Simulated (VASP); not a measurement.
Method: PBE GGA, VASP's PBE PAW potentials (set 64) (plane waves; VASP 6.6.1).

VASP ran on this input.

INCAR:
```
! general
SYSTEM =Mg3Sb2
PREC   =Accurate
ENCUT  =400   ! plane-wave cut-off (eV)
LREAL  =.FALSE.
LASPH  =.TRUE.
ICHARG =11

! electronic loop
EDIFF  =1E-7   ! SCF stop (eV)
NELM   =100   ! most electronic steps
ALGO   =Normal   ! blocked Davidson
LMAXMIX=4   ! l cut-off of mixed one-centre charges

! smearing
ISMEAR =0   ! Gaussian
SIGMA  =0.05

! functional
GGA    =PE   ! PBE

! output
LWAVE  =.FALSE.
LCHARG =.FALSE.
LORBIT =11   ! lm-projected
```

### KPOINTS
```
k-points along high-symmetry lines
10
Line-mode
Reciprocal
  0.000000   0.000000   0.000000 ! GAMMA
  0.500000  -0.000000   0.000000 ! M

  0.500000  -0.000000   0.000000 ! M
  0.333333   0.333333   0.000000 ! K

  0.333333   0.333333   0.000000 ! K
  0.000000   0.000000   0.000000 ! GAMMA

  0.000000   0.000000   0.000000 ! GAMMA
  0.000000   0.000000   0.500000 ! A

  0.000000   0.000000   0.500000 ! A
  0.500000  -0.000000   0.500000 ! L

  0.500000  -0.000000   0.500000 ! L
  0.333333   0.333333   0.500000 ! H

  0.333333   0.333333   0.500000 ! H
  0.000000   0.000000   0.500000 ! A

  0.500000  -0.000000   0.500000 ! L
  0.500000  -0.000000   0.000000 ! M

  0.333333   0.333333   0.500000 ! H
  0.333333   0.333333   0.000000 ! K
```

File POSCAR:
```
Mg3Sb2
1
    2.2983918029    -3.9809315411     0.0000000000
    2.2983918029     3.9809315411     0.0000000000
    0.0000000000     0.0000000000     7.2717475603
Mg Sb
3 2
Direct
  0.0000000000   0.0000000000   0.0000000000
  0.3333330000   0.6666670000   0.6325190223
  0.6666670000   0.3333330000   0.3674809777
  0.3333330000   0.6666670000   0.2253756094
  0.6666670000   0.3333330000   0.7746243906
```

POTCAR, in this order: Mg Sb (PBE.64 set). Program: vasp_std. Read from the step before: CHGCAR.

Output of the run:

OSZICAR:
```
       N       E                     dE             d eps       ncg     rms          rms(c)
DAV:   1     0.391242674128E+02    0.39124E+02   -0.44838E+03  2160   0.805E+02
DAV:   2    -0.103537648705E+02   -0.49478E+02   -0.45762E+02  2704   0.123E+02
DAV:   3    -0.135616338484E+02   -0.32079E+01   -0.29395E+01  2832   0.314E+01
DAV:   4    -0.136387521243E+02   -0.77118E-01   -0.76749E-01  2564   0.467E+00
DAV:   5    -0.136398357754E+02   -0.10837E-02   -0.10836E-02  2560   0.705E-01
DAV:   6    -0.136398638991E+02   -0.28124E-04   -0.28123E-04  2540   0.105E-01
DAV:   7    -0.136398648910E+02   -0.99182E-06   -0.99190E-06  2580   0.190E-02
DAV:   8    -0.136398649328E+02   -0.41882E-07   -0.41776E-07  2496   0.352E-03
   1 F= -.13639865E+02 E0= -.13639852E+02  d E =-.259044E-04
```

**OUTCAR**
```
 val. band max:        4.3581179516   @ k =   0.0000   0.0000   0.0000

 cond. band min:       4.5527210326   @ k =   0.5000   0.0000   0.3333



 k-point     1 :       0.0000    0.0000    0.0000
  band No.  band energies     occupation
      1      -5.8820      2.00000
      2      -4.6620      2.00000
      3      -0.5132      2.00000
      4       3.2682      2.00000
      5       3.2682      2.00000
      6       3.9600      2.00000
      7       3.9600      2.00000
      8       4.3581      1.99655
      9       5.3598      0.00000
     10       5.5266      0.00000
     11       7.3761      0.00000
     12       7.3761      0.00000

 k-point     2 :       0.0556    0.0000    0.0000
  band No.  band energies     occupation
      1      -5.8610      2.00000
      2      -4.6495      2.00000
      3      -0.4868      2.00000
      4       3.0265      2.00000
      5       3.1989      2.00000
      6       3.7043      2.00000
      7       3.9681      2.00000
      8       4.3307      1.99978
      9       5.6280      0.00000
     10       5.7378      0.00000
     11       7.1896      0.00000
     12       7.4240      0.00000

 k-point     3 :       0.1111    0.0000    0.0000
  band No.  band energies     occupation
      1      -5.7986      2.00000
      2      -4.6135      2.00000
      3      -0.4078      2.00000
      4       2.4932      2.00000
      5       3.0313      2.00000
      6       3.2058      2.00000
      7       3.9625      2.00000
      8       4.2433      2.00000
      9       6.0859      0.00000
     10       6.1029      0.00000
     11       6.9680      0.00000
     12       7.5588      0.00000

 k-point     4 :       0.1667    0.0000    0.0000
  band No.  band energies     occupation
      1      -5.6970      2.00000
      2      -4.5584      2.00000
      3      -0.2776      2.00000
      4       1.8868      2.00000
      5       2.6667      2.00000
      6       2.8259      2.00000
      7       3.9131      2.00000
...
```

The density is held fixed in this step, so its total energy and stress have no physical meaning. Unless said otherwise, spin-orbit coupling is left out, though it shifts the bands of the heavy elements here.

The compound is Mg3Sb2 in the a-la2o3 structure. It was relaxed first.
